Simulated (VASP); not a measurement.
## AgBr (space group P2_1/m): computed properties

Computed with PBEsol GGA, VASP's PBE PAW potentials (set 64) (plane waves; VASP).

For AgBr, the space group is P2_1/m (11). The cell is a = 4.009 Å, b = 4.009 Å, c = 5.653 Å, α = 90.00°, β = 90.05°, γ = 90.00°. The volume per atom comes out as 22.72 Å³/atom and the band gap (over mesh and band path) is 0.49 eV. The smallest direct gap (over mesh and band path) comes out as 2.58 eV and the band-edge character without spin-orbit coupling comes out as indirect, D to Γ. The band gap with spin-orbit coupling is 0.41 eV and the density is 6.86 g/cm³.

AgBr is modelled in the monoclinic space group P2₁/m (No. 11), Pearson symbol mP4. Conventional cell: a = 4.0091 Å, b = 4.0092 Å, c = 5.6532 Å, α = 90.00°, β = 90.05°, γ = 90.00°. Ag on 2e is coordinated by 6 Br at 2.822–2.840 Å (octahedral). Br on 2e has 6 Ag at 2.822–2.840 Å (octahedral). (Neighbours: up to the widest gap in distance over summed covalent radii, below 1.35, at either atom; cation-cation and far metal-metal contacts left out.)

The structure comes from a computed database's AgBr entry (P2_1/m); how it stands against other phases isn't given here. It was relaxed first, which changed the volume by -9 %. Symmetry was kept, so distortions that lower it aren't found.
